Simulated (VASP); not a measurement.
# ZrCo6Ge6 (P1) in VASP: single point with r2SCAN

Aim: the single point of ZrCo6Ge6 with r2SCAN.

Everything below comes from runs of VASP 6.6.1. Logs are shortened: lines on timing, memory, paths and dates and some standing lists are left out, and cuts for length are marked.

## 1. The cell of the first run

The typed cell holds 13 atoms: a = 5.173 Å, b = 4.869 Å, c = 8.174 Å, α = 88.40°, β = 89.06°, γ = 62.44°.

## 2. Single point, r2SCAN

POSCAR

```
ZrCo6Ge6
1.0
    2.7545900000      4.3784280000      0.0439310000
   -2.4539800000      4.2048700000      0.0708160000
   -0.0414780000      0.1022080000      8.1728990000
Ge Zr Co
6 1 6
Direct
    0.3398380000      0.3175230000      0.9908620000
    0.6461470000      0.6736920000      0.0058500000
    0.0199840000      0.0182650000      0.3398400000
    0.9951260000      0.9999440000      0.6580140000
    0.3484260000      0.3417360000      0.4971350000
    0.6590020000      0.6614750000      0.5071190000
    0.0050260000      0.0088330000      0.9861510000
    0.5138710000      0.4745150000      0.2515380000
    0.4855300000      0.0222510000      0.2636820000
    0.0381920000      0.5084770000      0.2744780000
    0.9774120000      0.5289880000      0.7395680000
    0.5059840000      0.9883750000      0.7319040000
    0.4778740000      0.5201670000      0.7420000000
```

INCAR.step1

```
SYSTEM = ZrCo6Ge6
PREC = Accurate
ENCUT = 520
ISMEAR = -1
SIGMA = 0.1
LREAL = .False.
LASPH = .True.
NELM = 100
NBANDS = 87
GGA = PE
ALGO = Normal
EDIFF = 1E-4
LWAVE = .True.
LCHARG = .False.
```

INCAR.step2

```
SYSTEM = ZrCo6Ge6
PREC = Accurate
ENCUT = 520
EDIFF = 1E-6
ISMEAR = -1
SIGMA = 0.1
LREAL = .False.
LASPH = .True.
NELM = 100
ALGO = Normal
ISIF = 2
LWAVE = .False.
LCHARG = .False.
METAGGA = R2SCAN
LMIXTAU = .True.
NBANDS = 87
ISTART = 1
```

KPOINTS

```
Automatic mesh
0
Gamma
  4 4 3
  0.5 0 0.5
```

Potentials or basis: VASP PAW PBE potentials, release 64 (Ge_d, Zr_sv, Co).

Command:

```console
$ cat potpaw_PBE.64/Ge_d/POTCAR potpaw_PBE.64/Zr_sv/POTCAR potpaw_PBE.64/Co/POTCAR > POTCAR
$ cp INCAR.step1 INCAR
$ mpirun -np 1 vasp_std > vasp.out
$ cp INCAR.step2 INCAR
$ mpirun -np 1 vasp_std > vasp.out
```

OUTCAR:

```text
SYSTEM = ZrCo6Ge6
   PREC = Accurate
   ENCUT = 520
   EDIFF = 1E-6
   ISMEAR = -1
   LREAL = .False.
   LASPH = .True.
   NELM = 100
   ISIF = 2
   METAGGA = R2SCAN
   ISTART = 1

 ion  position               nearest neighbor table
   1  0.340  0.318  0.991-  13 2.47   9 2.55  12 2.58   8 2.59  11 2.65  10 2.71   7 2.77   2 2.78
                             2 2.85   7 2.99   7 3.05
   2  0.646  0.674  0.006-   8 2.43  12 2.59  13 2.59   9 2.62  11 2.65   1 2.78   1 2.85  10 2.85
                             7 2.90   7 2.95   7 2.99
   3  0.020  0.018  0.340-  10 2.48   9 2.49  10 2.51   4 2.60   8 2.63   8 2.80   9 2.84   7 2.90

   4  0.995  1.000  0.658-  11 2.41  13 2.59   3 2.60  12 2.62  11 2.64   7 2.69  12 2.70  13 2.80

   5  0.348  0.342  0.497-  10 2.31   8 2.36   9 2.38  12 2.42  13 2.43  11 2.61   6 2.71
   6  0.659  0.661  0.507-  12 2.34  13 2.35  11 2.41   9 2.50   8 2.56  10 2.57   5 2.71
   7  0.005  0.009  0.986-   4 2.69   1 2.77   3 2.90   2 2.90   2 2.95   2 2.99   1 2.99   1 3.05
                            11 3.14  11 3.18  13 3.22  12 3.26  10 3.29   8 3.33  13 3.35  12 3.38
   8  0.514  0.475  0.252-   9 2.27   5 2.36  10 2.39   2 2.43   6 2.56   1 2.59   9 2.61   3 2.63
                             3 2.80  10 2.80   7 3.33   7 3.46
   9  0.486  0.022  0.264-   8 2.27   5 2.38  10 2.43   3 2.49   6 2.50   1 2.55   8 2.61   2 2.62
                            10 2.80   3 2.84   7 3.42   7 3.47
  10  0.038  0.508  0.274-   5 2.31   8 2.39   9 2.43   3 2.48   3 2.51   6 2.57   1 2.71   9 2.80
                             8 2.80   2 2.85   7 3.29   7 3.50
  11  0.977  0.529  0.740-   6 2.41   4 2.41  12 2.43  13 2.57  13 2.60   5 2.61   4 2.64   1 2.65
                             2 2.65  12 2.78   7 3.14   7 3.18
  12  0.506  0.988  0.732-   6 2.34  13 2.35   5 2.42  11 2.43  13 2.53   1 2.58   2 2.59   4 2.62
                             4 2.70  11 2.78   7 3.26   7 3.38
  13  0.478  0.520  0.742-   6 2.35  12 2.35   5 2.43   1 2.47  12 2.53  11 2.57   2 2.59   4 2.59
                            11 2.60   4 2.80   7 3.22   7 3.35

  LATTYP: Found a triclinic cell.
 ALAT       =     4.8690825073
 B/A-ratio  =     1.0703310437
 C/A-ratio  =     1.6786824413
 COS(alpha) =     0.0098135688
 COS(beta)  =     0.0278990287
 COS(gamma) =     0.4750213102

  Lattice vectors:

 A1 = (  -2.4539800000,   4.2048700000,   0.0708160000)
 A2 = (  -5.2085700000,  -0.1735580000,   0.0268850000)
 A3 = (  -0.0414780000,   0.1022080000,   8.1728990000)

Analysis of symmetry for initial positions (statically):
=====================================================================
 Subroutine PRICEL returns:
 Original cell was already a primitive cell.

 Routine SETGRP: Setting up the symmetry group for a
 triclinic supercell.

 Subroutine GETGRP returns: Found  1 space group operations
 (whereof  1 operations were pure point group operations)
 out of a pool of  2 trial point group operations.

The static configuration has the point symmetry C_1 .

Analysis of symmetry for dynamics (positions and initial velocities):
=====================================================================
 Subroutine PRICEL returns:
 Original cell was already a primitive cell.

 Routine SETGRP: Setting up the symmetry group for a
 triclinic supercell.

 Subroutine GETGRP returns: Found  1 space group operations
 (whereof  1 operations were pure point group operations)
 out of a pool of  2 trial point group operations.

The dynamic configuration has the point symmetry C_1 .

 Subroutine INISYM returns: Found  1 space group operations
 (whereof  1 operations are pure point group operations),
 and found     1 'primitive' translations

----------------------------------------------------------------------------------------

                                     Primitive cell

  volume of cell :     182.4423

  direct lattice vectors                    reciprocal lattice vectors
     2.754590000  4.378428000  0.043931000     0.188326560  0.109915234 -0.000418800
    -2.453980000  4.204870000  0.070816000    -0.196116527  0.123407796 -0.002538608
    -0.041478000  0.102208000  8.172899000     0.000687004 -0.001660113  0.122379852

[... 39 lines left out ...]
 Grid dimensions read from file:
 generate k-points for:    4    4    3

 Generating k-lattice:

  Cartesian coordinates                     Fractional coordinates (reciprocal lattice)
     0.047081640  0.027478809 -0.000104700     0.250000000  0.000000000  0.000000000
    -0.049029132  0.030851949 -0.000634652     0.000000000  0.250000000  0.000000000
     0.000229001 -0.000553371  0.040793284     0.000000000  0.000000000  0.333333333

  Length of vectors
     0.054514005  0.057931868  0.040797680

  Shift w.r.t. Gamma in fractional coordinates (k-lattice)
     0.500000000  0.000000000  0.500000000

 Subroutine IBZKPT returns following result:
 ===========================================

 Found     24 irreducible k-points:

 Following reciprocal coordinates:
            Coordinates               Weight
  0.125000 -0.000000  0.166667      2.000000
  0.375000 -0.000000  0.166667      2.000000
 -0.375000  0.000000  0.166667      2.000000
 -0.125000  0.000000  0.166667      2.000000
  0.125000  0.250000  0.166667      2.000000
  0.375000  0.250000  0.166667      2.000000
[... 16 lines left out ...]
  0.125000  0.500000  0.500000      2.000000
  0.375000  0.500000  0.500000      2.000000
   k-points           NKPTS =     24   k-points in BZ     NKDIM =     24   number of bands    NBANDS=     87
   number of dos      NEDOS =    301   number of ions     NIONS =     13
   total plane-waves  NPLWV =  92160
   dimension x,y,z NGX =    40 NGY =   36 NGZ =   64
   dimension x,y,z NGXF=    80 NGYF=   72 NGZF=  128
   ions per type =               6   1   6
   NGX,Y,Z   is equivalent  to a cutoff of  12.85, 12.29, 13.02 a.u.
   NGXF,Y,Z  is equivalent  to a cutoff of  25.71, 24.58, 26.03 a.u.
 SYSTEM =  ZrCo6Ge6
   PREC   = accura    normal or accurate (medium, high low for compatibility)
   ISTART =      1    job   : 0-new  1-cont  2-samecut
   ICHARG =      0    charge: 1-file 2-atom 10-const
   ISPIN  =      1    spin polarized calculation?
   LNONCOLLINEAR =      F non collinear calculations
   LSORBIT =      F    spin-orbit coupling
   LASPH  =      T    aspherical Exc in radial PAW
   ENCUT  =  520.0 eV  38.22 Ry    6.18 a.u.   9.62  9.05 15.20*2*pi/ulx,y,z
   NELM   =    100;   NELMIN=  2; NELMDL=  0     # of ELM steps
   EDIFF  = 0.1E-05   stopping-criterion for ELM
   LREAL  =      F    real-space projection
   EDIFFG = 0.1E-04   stopping-criterion for IOM
   NSW    =      0    number of steps for IOM
   IBRION =     -1    ionic relax: 0-MD 1-quasi-New 2-CG
   NFREE  =      0    steps in history (QN), initial steepest desc. (CG)
   ISIF   =      2    stress and relaxation
   ISYM   =      2    0-nonsym 1-usesym 2-fastsym
   POTIM  = 0.5000    time-step for ionic-motion
   TEBEG  =    0.0;   TEEND  =   0.0 temperature during run
   PSTRESS=    0.0 pullay stress
   NELECT =     150.0000    total number of electrons
   NUPDOWN=      -1.0000    fix difference up-down
   EMIN   =  10.00;   EMAX   =-10.00  energy-range for DOS
   EFERMI =   0.00;   METHOD = LEGACY
   ISMEAR =    -1;   SIGMA  =   0.10  broadening in eV -4-tet -1-fermi 0-gaus
   EFERMI_NEDOS =   21; number of points for ismear=-14 and -15
   IALGO  =     38    algorithm
   IMIX   =      4    mixing-type and parameters
     AMIX     =   0.40;   BMIX     =  1.00
     AMIX_MAG =   1.60;   BMIX_MAG =  1.00
  volume/ion in A,a.u.               =      14.03        94.71
  Fermi-wavevector in a.u.,A,eV,Ry     =   1.533663  2.898203 32.002579  2.352123
  Thomas-Fermi vector in A             =   2.640699
   LORBIT       =      0    0 simple, 1 ext, 2 COOP (PROOUT), +10 PAW based schemes
   METAGGA = R2SCAN    functional components
   LHFCALC =     F    Hartree Fock is set to
   AEXX    =    0.0000 exact exchange contribution
   IVDW    =     0    specifies the selected vdW correction
   LEPSILON=     F    determine dielectric tensor
   LRPA    =     F    only Hartree local field effects (RPA)
 non-spin polarized calculation
  energy-cutoff  :      520.00
  volume of cell :      182.44
 maximum number of plane-waves:      4927
 NGX is ok and might be reduce to    40
   NGX = 19   NGY = 19   NGZ = 31

 number of electron     150.0000012 magnetization

 Free energy of the ion-electron system (eV)
  ---------------------------------------------------
  ext. energy  EPLUGINS =         0.00000000
  ---------------------------------------------------
  free energy    TOTEN  =      -186.02448947 eV

  energy without entropy =     -185.70092639  energy(sigma->0) =     -185.86270793

 E-fermi :   9.1067     XC(G=0): -13.6728

 val. band max:        9.1056010676   @ k =  -0.1250   0.0000   0.1667
 cond. band min:       9.1153712847   @ k =   0.3750   0.0000   0.5000
 fundamental gap:      0.0097702171
 Fermi energy:         9.1067314551

 k-point     1 :       0.1250   -0.0000    0.1667
  band No.  band energies     occupation
      1     -42.0151      2.00000
      2     -19.4082      2.00000
      3     -19.3969      2.00000
      4     -19.3520      2.00000
      5     -16.3241      2.00000
      6     -16.2856      2.00000
[... 2149 lines left out ...]
     86      12.2038      0.00000
     87      12.6707      0.00000

------------------------ aborting loop because EDIFF is reached ----------------------------------------

  FORCE on cell =-STRESS in cart. coord.  units (eV):
  Direction    XX          YY          ZZ          XY          YZ          ZX
  --------------------------------------------------------------------------------------
  -------------------------------------------------------------------------------------
  Total      -10.3864048     -1.7943928    -19.2605009     -5.6037934     -1.4299319      0.8660511
  in kB      -91.2116213    -15.7580488   -169.1424069    -49.2115503    -12.5574164      7.6055122
  external PRESSURE =     -92.0373590 kB  Pullay stress =       0.0000000 kB

 VOLUME and BASIS-vectors are now :
 -----------------------------------------------------------------------------
  energy-cutoff  :      520.00
  volume of cell :      182.44
      direct lattice vectors                 reciprocal lattice vectors
     2.754590000  4.378428000  0.043931000     0.188326560  0.109915234 -0.000418800
    -2.453980000  4.204870000  0.070816000    -0.196116527  0.123407796 -0.002538608
    -0.041478000  0.102208000  8.172899000     0.000687004 -0.001660113  0.122379852

 POSITION                                       TOTAL-FORCE (eV/Angst)
 -----------------------------------------------------------------------------------
      0.11582      2.92437      8.13563        -0.082000      0.512255      0.044749
      0.12640      5.66249      0.12391         0.119188      0.350658     -0.147313
     -0.00387      0.19903      2.77965        -0.046963     -0.491183     -0.282140
      0.26003      8.62898      5.49241        -0.099783      0.313386     -0.349883
      0.10054      3.01332      4.10254         0.037860     -0.373833      1.132237
      0.17100      5.71864      4.22043         0.084602      0.589002     -1.422445
     -0.04874      0.15994      8.06056        -0.073058     -0.586051      0.853012
      0.24062      4.27093      2.11197        -0.145230      1.957887     -0.633698
      1.27190      2.24637      2.17795         1.406930     -1.208183     -0.583158
     -1.15397      2.33335      2.28097        -1.546714     -0.854106     -0.631243
      1.36357      6.57944      6.12481         1.120475     -0.504976      0.652738
     -1.06203      6.44621      6.07400        -1.283492      0.734179      0.686684
      0.00909      4.35541      6.12212         0.508185     -0.439034      0.680462
 -----------------------------------------------------------------------------------
    total drift:                               -0.010908     -0.003426     -0.009218

  FREE ENERGIE OF THE ION-ELECTRON SYSTEM (eV)
  ---------------------------------------------------
  free  energy   TOTEN  =      -186.0244894742 eV

  energy  without entropy=     -185.7009263897  energy(sigma->0) =     -185.86270793
```

Run time: 55 min. Hardware: 1 thread of Oxide Virtual Turin-like, shared host; peak memory 0.49 GiB.

What came out:

```yaml
Free_energy: -186.0245 eV
Pressure: -9.2 GPa
Largest_force: 2.063 eV/Å
Band_gap_on_the_k_mesh: zero (bands 75 and 76 overlap by 0.09 eV)
```

Forces in eV/Å, atoms in the order of the input:
```
Ge  -0.082  0.512  0.045
Ge   0.119  0.351 -0.147
Ge  -0.047 -0.491 -0.282
Ge  -0.100  0.313 -0.350
Ge   0.038 -0.374  1.132
Ge   0.085  0.589 -1.422
Zr  -0.073 -0.586  0.853
Co  -0.145  1.958 -0.634
Co   1.407 -1.208 -0.583
Co  -1.547 -0.854 -0.631
Co   1.120 -0.505  0.653
Co  -1.283  0.734  0.687
Co   0.508 -0.439  0.680
```

Stress tensor (GPa, compression positive):
```
 -9.12  -4.92   0.76
 -4.92  -1.58  -1.26
  0.76  -1.26 -16.91
```

Levels at points of the mesh, in eV from the Fermi level:
| k point | band 73 | band 74 | band 75 | band 76 | band 77 | band 78 |
| --- | --- | --- | --- | --- | --- | --- |
| (0.12, 0.00, 0.17) | -0.44 | -0.39 | -0.34 | -0.03 | 0.48 | 0.51 |

Caveat: the k points lie up to 0.36 Å⁻¹ apart; the PAW data sets were made with another functional, which shifts forces and pressure a little; the run has no spin polarisation.
